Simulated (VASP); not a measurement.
Calculation: LDA (Ceperley-Alder, Perdew-Zunger), VASP's LDA PAW potentials (set 64) (plane waves; VASP).

Input for VASP

### POSCAR
```
HfS2
1
    1.6135043971    -2.7946698674     0.0000000000
    1.6135043971     2.7946698674     0.0000000000
    0.0000000000     0.0000000000     5.0621307754
Hf S
1 2
Direct
  0.0000000000   0.0000000000   0.0000000000
  0.3333330000   0.6666670000   0.3017608940
  0.6666670000   0.3333330000   0.6982391060
```

### INCAR
```
ALGO  =  Normal
EDIFF  =  1E-6
EDIFFG  =  -0.02
ENCUT  =  500
IBRION  =  2
ISIF  =  3
ISMEAR  =  1
LASPH  =  .TRUE.
LCHARG  =  .FALSE.
LMAXMIX  =  6
LREAL  =  .FALSE.
LWAVE  =  .FALSE.
NELM  =  100
NSW  =  40
PREC  =  Accurate
PSTRESS  =  450
SIGMA  =  0.1
SYSTEM  =  HfS2
```

**KPOINTS**
```
kpoints
0
Gamma
  11 11 6
```

POTCAR, in this order: Hf_pv S (LDA.64 set). Program: vasp_std.

Energy and stress use the plane-wave basis of the starting cell. Unless said otherwise, spin-orbit coupling is left out, though it shifts the bands of the heavy elements here.

### Question
What does the run give for the energy per atom (σ→0), volume per atom, band gap (on the k-mesh)?

### Answer

The energy per atom (σ→0) comes out as -7.629 eV/atom, the band gap (on the k-mesh) comes out as none (metal, semimetal or under 0.01 eV) and the volume per atom is 14.00 Å³/atom.

### OSZICAR
```
...
       N       E                     dE             d eps       ncg     rms          rms(c)
DAV:   1    -0.228860076665E+02    0.22620E-01   -0.20857E-02  2744   0.115E+00    0.424E-01
DAV:   2    -0.228857799606E+02    0.22771E-03   -0.93906E-04  3262   0.237E-01    0.147E-01
DAV:   3    -0.228856933796E+02    0.86581E-04   -0.13551E-04  3192   0.866E-02    0.716E-02
DAV:   4    -0.228856832151E+02    0.10164E-04   -0.16633E-05  3425   0.319E-02    0.557E-02
DAV:   5    -0.228856821146E+02    0.11005E-05   -0.22970E-06  2497   0.119E-02    0.116E-02
DAV:   6    -0.228856820815E+02    0.33059E-07   -0.65764E-07  1484   0.521E-03
  11 F= -.11091686E+02 E0= -.11091664E+02  d E =-.101509E-03
```

The compound is HfS2 in the 1T layered structure. This run relaxes it under an external pressure of 45 GPa. F and E0 on the last line of OSZICAR therefore include the pressure-volume term (they are enthalpies), while the energy per atom in the answer leaves it out. Symmetry was kept, so distortions that lower it aren't found.
